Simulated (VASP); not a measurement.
Here is a VASP 6.6.1 calculation.

INCAR

```
ALGO = Normal
EDIFF = 1E-6
ENCUT = 900
GGA = PS
GGA_COMPAT = False
ISIF = 2
ISMEAR = 0
LASPH = True
LCHARG = False
LORBIT = 11
LREAL = False
LSORBIT = True
LWAVE = False
MAGMOM = 0 0 0 0 0 0 0 0 0
NBANDS = 30
NELM = 80
PREC = Accurate
SIGMA = 0.05
```

KPOINTS

```
k-points
0
Gamma
  6 6 6
```

POSCAR

```
BBr2
1.0
   -2.1736120578      2.1736120578      2.7472726778
    2.1736120578     -2.1736120578      2.7472726778
    2.1736120578      2.1736120578     -2.7472726778
B Br
1 2
Direct
    0.0000000000      0.0000000000      0.0000000000
    0.7500000000      0.2500000000      0.5000000000
    0.2500000000      0.7500000000      0.5000000000
```

Contents of KPOINTS_OPT:

```
path GXYSGZS1NPY1Z,XP
20
line-mode
reciprocal
 0.0000000000  0.0000000000  0.0000000000  G
 0.0000000000  0.0000000000  0.5000000000  X

 0.0000000000  0.0000000000  0.5000000000  X
-0.3129900558  0.3129900558  0.5000000000  Y

-0.3129900558  0.3129900558  0.5000000000  Y
-0.4064950279  0.4064950279  0.4064950279  S

-0.4064950279  0.4064950279  0.4064950279  S
 0.0000000000  0.0000000000  0.0000000000  G

 0.0000000000  0.0000000000  0.0000000000  G
 0.5000000000  0.5000000000 -0.5000000000  Z

 0.5000000000  0.5000000000 -0.5000000000  Z
 0.4064950279  0.5935049721 -0.4064950279  S1

 0.4064950279  0.5935049721 -0.4064950279  S1
 0.0000000000  0.5000000000  0.0000000000  N

 0.0000000000  0.5000000000  0.0000000000  N
 0.2500000000  0.2500000000  0.2500000000  P

 0.2500000000  0.2500000000  0.2500000000  P
 0.5000000000  0.5000000000 -0.3129900558  Y1

 0.5000000000  0.5000000000 -0.3129900558  Y1
 0.5000000000  0.5000000000 -0.5000000000  Z

 0.0000000000  0.0000000000  0.5000000000  X
 0.2500000000  0.2500000000  0.2500000000  P
```

Potentials or basis: VASP PAW PBE potentials, release 64 (B_h, Br).

Command:

```bash
$ cat potpaw_PBE.64/B_h/POTCAR potpaw_PBE.64/Br/POTCAR > POTCAR
$ mpirun -np 1 vasp_ncl > vasp.out
```

(1) Estimate the pressure.

Results:

(1) 15.2 GPa.

Caveat: the PAW data sets were made with another functional, which shifts forces and pressure a little.

Time and hardware: the PBEsol band structure with spin-orbit coupling behind this (3 atoms in its input) took 14 min of wall time on one MPI rank of Intel Xeon 6975P-C (Granite Rapids). The host was shared, so the time is rough.
